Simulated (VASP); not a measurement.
These are PBE GGA, VASP's PBE PAW potentials (set 64) (plane waves; VASP 6.6.1) values and carry that method's errors.

A VASP calculation is set up with these files.

### POSCAR
```
Te2Mo
1
    3.5656500000     0.0000000000     0.0000000000
   -1.7828250000     3.0879430000     0.0000000000
    0.0000000000     0.0000000000    14.6477800000
Te Mo
4 2
Direct
  0.3456860000   0.6677590000   0.6264430000
  0.6638180000   0.3365310000   0.3730770000
  0.6582020000   0.3086390000   0.1298120000
  0.3313810000   0.6886990000   0.8710600000
  0.3294640000   0.6741560000   0.2493730000
  0.6714490000   0.3242150000   0.7502350000
```

**INCAR**
```
! general
SYSTEM  = Te2Mo
PREC    = Accurate
ENCUT   = 300   ! plane-wave cut-off (eV)
LREAL   = .FALSE.   ! projection in real space or not
LASPH   = .TRUE.   ! aspherical one-centre terms

! electronic loop
EDIFF   = 1E-6   ! SCF stop (eV)
NELM    = 100   ! most electronic steps
ALGO    = Normal
LMAXMIX = 4   ! l cut-off of mixed one-centre charges

! smearing
ISMEAR  = -1
SIGMA   = 0.05   ! width (eV)

! functional
GGA     = PE

! ions
ISIF    = 2   ! forces and stress, cell fixed

! output
LWAVE   = .FALSE.
LCHARG  = .FALSE.
```

File KPOINTS:
```
Automatic mesh
0
Gamma
5 5 1
0 0 0
```

POTCAR, in this order: Te Mo_sv (PBE.64 set). Program: vasp_std.

The run wrote:

OSZICAR:
```
       N       E                     dE             d eps       ncg     rms          rms(c)
DAV:   1     0.277191860579E+03    0.27719E+03   -0.21431E+04  1038   0.971E+02
DAV:   2    -0.207841624103E+02   -0.29798E+03   -0.29070E+03  1057   0.270E+02
DAV:   3    -0.367037204222E+02   -0.15920E+02   -0.15776E+02   976   0.538E+01
DAV:   4    -0.371890015742E+02   -0.48528E+00   -0.48337E+00  1054   0.913E+00
DAV:   5    -0.372044600477E+02   -0.15458E-01   -0.15452E-01  1020   0.161E+00    0.207E+01
DAV:   6    -0.364769675365E+02    0.72749E+00   -0.10452E+01   881   0.153E+01    0.905E+00
DAV:   7    -0.363483161504E+02    0.12865E+00   -0.99733E+00   883   0.126E+01    0.651E+00
DAV:   8    -0.359176075248E+02    0.43071E+00   -0.17418E+00   972   0.592E+00    0.290E+00
DAV:   9    -0.359135472473E+02    0.40603E-02   -0.33634E-01  1098   0.246E+00    0.108E+00
DAV:  10    -0.359077770270E+02    0.57702E-02   -0.44651E-02  1039   0.103E+00    0.245E-01
DAV:  11    -0.359081537721E+02   -0.37675E-03   -0.21074E-03  1047   0.234E-01    0.177E-01
DAV:  12    -0.359081542549E+02   -0.48285E-06   -0.17503E-04   956   0.621E-02    0.915E-02
DAV:  13    -0.359081372285E+02    0.17026E-04   -0.60154E-05  1043   0.431E-02    0.605E-02
DAV:  14    -0.359081372701E+02   -0.41622E-07   -0.20174E-05  1086   0.218E-02    0.386E-02
DAV:  15    -0.359081392639E+02   -0.19938E-05   -0.69200E-06   843   0.122E-02    0.150E-02
DAV:  16    -0.359081392890E+02   -0.25091E-07   -0.11963E-06   679   0.492E-03
   1 F= -.35908139E+02 E0= -.35908125E+02  d E =-.286360E-04
```

### OUTCAR
```
------------------------ aborting loop because EDIFF is reached ----------------------------------------
  FORCE on cell =-STRESS in cart. coord.  units (eV):
  Direction    XX          YY          ZZ          XY          YZ          ZX
  --------------------------------------------------------------------------------------
  Total       -0.3741050      1.4587855      2.6553101      0.4917637     -1.9020914      1.1339108
  in kB       -3.7164161     14.4917968     26.3782535      4.8852553    -18.8956650     11.2644424
  external PRESSURE =      12.3845447 kB  Pullay stress =       0.0000000 kB
  volume of cell :      161.28
      direct lattice vectors                 reciprocal lattice vectors
     3.565650000  0.000000000  0.000000000     0.280453774  0.161920087  0.000000000
    -1.782825000  3.087943000  0.000000000     0.000000000  0.323840175  0.000000000
     0.000000000  0.000000000 14.647780000     0.000000000  0.000000000  0.068269731
 POSITION                                       TOTAL-FORCE (eV/Angst)
 -----------------------------------------------------------------------------------
      0.04210      2.06200      9.17600        -0.021880     -0.218031      0.050145
      1.76697      1.03919      5.46475        -0.085960      0.102090     -0.012102
      1.79667      0.95306      1.90146        -0.258396      0.758935     -0.749652
     -0.04624      2.12666     12.75910         0.473583     -0.679117      0.528123
     -0.02715      2.08176      3.65276         0.349113     -0.859055      0.757014
      1.81613      1.00116     10.98928        -0.456459      0.895177     -0.573527
 -----------------------------------------------------------------------------------
    total drift:                                0.000084     -0.000065      0.000184
  FREE ENERGIE OF THE ION-ELECTRON SYSTEM (eV)
  ---------------------------------------------------
  free  energy   TOTEN  =       -35.9081392890 eV

  energy  without entropy=      -35.9081106530  energy(sigma->0) =      -35.90812497
```
(Selected blocks of OUTCAR.)

At this cut-off the stress carries a Pulay error, which pulls relaxed volumes low.

The structure comes from a computed database's Te2Mo entry; how it stands against other phases isn't given here. The cell was not relaxed at this level, atoms are displaced from their ideal sites. The k-mesh is coarse (spacing up to 0.43 per Å, 2π included), so the numbers may not be converged in it.
